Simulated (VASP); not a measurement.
# 1T-PbI2 monolayer and its bilayer, part 2 of 6

Aim: relax 1T-PbI2 monolayer, place its levels against the vacuum, then find how two sheets stack and bind.

VASP 6.6.1, plane waves and PAW; the level of theory is named at each step.

So far. Step 2 (Relaxing the monolayer): The run ended after 10 ionic steps, 0.022 eV below its first step, once forces and stress met EDIFFG = -0.015.

## Step 3: A second relaxation

Level of this step: optB86b-vdW; plane waves and PAW (Pb, I) (VASP).

The plane waves were chosen for the start cell, so the relaxation is repeated from its end.

INCAR

```
SYSTEM = PbI2
PREC = Normal
ENCUT = 350
EDIFF = 1E-06
NELM = 120
ISMEAR = 0
SIGMA = 0.03
LREAL = .FALSE.
ALGO = Normal
GGA = MK
AGGAC = 0
LUSE_VDW = .TRUE.
PARAM1 = 0.1234
PARAM2 = 1
LASPH = .TRUE.
NBANDS = 15
LORBIT = 11
LWAVE = .FALSE.
LCHARG = .FALSE.
KPAR = 4
IBRION = 2
NSW = 30
ISIF = 3
EDIFFG = -0.015
POTIM = 0.4
IDIPOL = 3
LDIPOL = .TRUE.
DIPOL = 0.5 0.5 0.5
LATTICE_CONSTRAINTS = .TRUE. .TRUE. .FALSE.
```

POSCAR

```
PbI2
1.0
    4.5227807879      0.0000000000      0.0000000000
   -2.2613903940      3.9168430580      0.0000000000
    0.0000000000      0.0000000000     22.0000000000
Pb I
1 2
Direct
    0.0000000000      0.0000000000      0.5000000000
    0.3333333333      0.6666666667      0.4130072085
    0.6666666667      0.3333333333      0.5869927915
```

KPOINTS

```
Automatic mesh
0
Gamma
9 9 1
0 0 0
```

Potentials, in the order of the species: Pb and I (PBE family, release 64).

Command:

```console
$ mpirun -np 4 vasp_std
```

Log:

```text
[banner, memory and clock lines left out]
running    4 mpi-ranks, on    1 nodes
 distrk:  each k-point on    1 cores,    4 groups
 distr:  one band on    1 cores,    1 groups

 POSCAR found type information on POSCAR PbI
 POSCAR found :  2 types and       3 ions
 [... a notice as in an earlier step ...]

 [... a notice as in an earlier step ...]

 LDA part: xc-table for (Slater+PW92), standard interpolation
 POSCAR, INCAR and KPOINTS ok, starting setup
 FFT: planning ... GRIDC
 FFT: planning ... GRID_SOFT
 FFT: planning ... GRID
 WAVECAR not read
 entering main loop
       N       E                     dE             d eps       ncg     rms          rms(c)
DAV:   1     0.118758338156E+03    0.11876E+03   -0.41935E+03   360   0.597E+02
DAV:   2     0.130577004999E+02   -0.10570E+03   -0.10053E+03   583   0.116E+02
DAV:   3    -0.165809602622E+01   -0.14716E+02   -0.14618E+02   409   0.542E+01
DAV:   4    -0.209103450745E+01   -0.43294E+00   -0.43267E+00   466   0.119E+01
DAV:   5    -0.210216128475E+01   -0.11127E-01   -0.11127E-01   516   0.214E+00    0.807E+00
DAV:   6    -0.190908644474E+01    0.19307E+00   -0.23102E-01   458   0.260E+00    0.510E+00
DAV:   7    -0.191997623830E+01   -0.10890E-01   -0.24439E-01   444   0.235E+00    0.141E+00
DAV:   8    -0.191187340437E+01    0.81028E-02   -0.24855E-02   409   0.882E-01    0.119E+00
DAV:   9    -0.191008672462E+01    0.17867E-02   -0.51355E-03   507   0.321E-01    0.236E-01
DAV:  10    -0.190943572956E+01    0.65100E-03   -0.21292E-03   444   0.235E-01    0.137E-01
DAV:  11    -0.190956432730E+01   -0.12860E-03   -0.32412E-04   465   0.942E-02    0.106E-01
DAV:  12    -0.190969041005E+01   -0.12608E-03   -0.27221E-05   444   0.300E-02    0.246E-02
DAV:  13    -0.190981735543E+01   -0.12695E-03   -0.28745E-05   451   0.260E-02    0.417E-02
DAV:  14    -0.190983909629E+01   -0.21741E-04   -0.17807E-06   445   0.662E-03    0.401E-03
DAV:  15    -0.190998083114E+01   -0.14173E-03   -0.35895E-05   437   0.214E-02    0.151E-02
DAV:  16    -0.191004289272E+01   -0.62062E-04   -0.11580E-05   458   0.118E-02    0.314E-03
DAV:  17    -0.191007061058E+01   -0.27718E-04   -0.46138E-06   430   0.739E-03    0.858E-03
DAV:  18    -0.191008269588E+01   -0.12085E-04   -0.24014E-06   414   0.532E-03    0.524E-04
DAV:  19    -0.191008628370E+01   -0.35878E-05   -0.40698E-07   335   0.259E-03    0.143E-03
DAV:  20    -0.191008833058E+01   -0.20469E-05   -0.25317E-07   341   0.181E-03    0.398E-04
DAV:  21    -0.191009017353E+01   -0.18429E-05   -0.22455E-07   327   0.159E-03    0.754E-05
DAV:  22    -0.191009077582E+01   -0.60230E-06   -0.68367E-08   341   0.870E-04
   1 F= -.19100908E+01 E0= -.19100908E+01  d E =-.191009E+01
 curvature:   0.00 expect dE= 0.000E+00 dE for cont linesearch  0.000E+00
 trial: gam= 0.00000 g(F)=  0.227E-05 g(S)=  0.504E-04 ort = 0.000E+00 (trialstep = 0.100E+01)
 search vector abs. value=  0.526E-04
 reached required accuracy - stopping structural energy minimisation
```

Elapsed: 75 s, on 4 MPI ranks of AMD EPYC 9R45, shared host; peak memory 2.2 GiB.

OUTCAR, selected parts (step 3):

```text
  LATTYP: Found a hexagonal cell.
 ALAT       =     4.5227807879
 C/A-ratio  =     4.8642640516

The static configuration has the point symmetry D_3d.

 Found     12 irreducible k-points:

   ENCUT  =  350.0 eV  25.72 Ry    5.07 a.u.   6.90  6.90 33.56*2*pi/ulx,y,z

   NELECT =      18.0000    total number of electrons

 dipolmoment           0.000000      0.000000      0.000000 electrons x Angstroem

 E-fermi :  -3.6332

 k-point     1 :       0.0000    0.0000    0.0000
  band No.  band energies     occupation
    ...
      5      -4.5195      2.00000
      6      -4.5195      2.00000
      7      -4.2887      2.00000
      8      -4.2887      2.00000
      9      -4.1535      2.00000
     10      -1.1968      0.00000
     11      -0.2972      0.00000
     12      -0.2972      0.00000
     13       1.5191      0.00000
     14       1.6976      0.00000
    ...

 k-point     2 :       0.1111    0.0000    0.0000
  band No.  band energies     occupation
    ...
      5      -4.9534      2.00000
      6      -4.6782      2.00000
      7      -4.5942      2.00000
      8      -4.2724      2.00000
      9      -3.8488      2.00000
     10      -0.8602      0.00000
     11      -0.3713      0.00000
     12      -0.1874      0.00000
     13       1.7293      0.00000
     14       1.7753      0.00000
    ...

Total vdW correction in eV:      5.5086520

  Total        0.0442501      0.0442501     -0.0003224     -0.0000000     -0.0000000     -0.0000000
  in kB        0.1819115      0.1819115     -0.0013253     -0.0000000     -0.0000000     -0.0000000
  external PRESSURE =       0.1208326 kB  Pullay stress =       0.0000000 kB

  energy-cutoff  :      350.00
  volume of cell :      389.73
      direct lattice vectors                 reciprocal lattice vectors
     4.522780788  0.000000000  0.000000000     0.221102911  0.127653825  0.000000000
    -2.261390394  3.916843058  0.000000000     0.000000000  0.255307651  0.000000000
     0.000000000  0.000000000 22.000000000     0.000000000  0.000000000  0.045454545

 POSITION                                       TOTAL-FORCE (eV/Angst)
 -----------------------------------------------------------------------------------
      0.00000      0.00000     11.00000        -0.000000      0.000000      0.000000
     -0.00000      2.61123      9.08616         0.000000     -0.000000     -0.005421
      2.26139      1.30561     12.91384         0.000000      0.000000      0.005421
 -----------------------------------------------------------------------------------
    total drift:                               -0.000000      0.000000      0.000000

  FREE ENERGIE OF THE ION-ELECTRON SYSTEM (eV)
  ---------------------------------------------------
  free  energy   TOTEN  =        -1.9100907758 eV

  energy  without entropy=       -1.9100907758  energy(sigma->0) =       -1.91009078

Total vdW correction in eV:      5.5086508

 vacuum level on the upper side and lower side of the slab         2.023         2.023

 total charge
# of ion       s       p       d       tot
------------------------------------------
    1        1.821   0.907   0.105   2.833
    2        1.516   2.761   0.010   4.287
    3        1.516   2.761   0.010   4.287
--------------------------------------------------
tot          4.854   6.430   0.124  11.407

[... 4 parts as in an earlier step ...]

[... 7 further parts left out ...]
```

Little changed from the start: no atom moved by 0.005 Å and no cell edge by 0.1 %.

This step gave:

| Quantity | Value |
| --- | --- |
| electronic cycles | 22 |
| free energy (TOTEN) | -1.910 eV |
| Fermi energy | -3.633 eV |
| gap on the k-mesh | 2.575 eV |

The start already met the threshold, so nothing moved.

(Continued in part 3 of 6.)

[Lines on the potential files, build, host, timing and source positions are cut from VASP's logs without a mark.]

[Logs are printed without paths, hosts, clocks, repeated set-up lines and the standing remarks that a program may print on its own settings, such as how far it seeks lower states.]

[Hosts, paths, dates, database ids (printed as entryN), source tags and the programs' standing remarks are cut or masked in the printed files.]

[Runs that stopped without an error message from VASP are left out.]

[In band tables of VASP the shares of atoms and orbitals are scaled to a sum of 1 inside the atoms' spheres.]
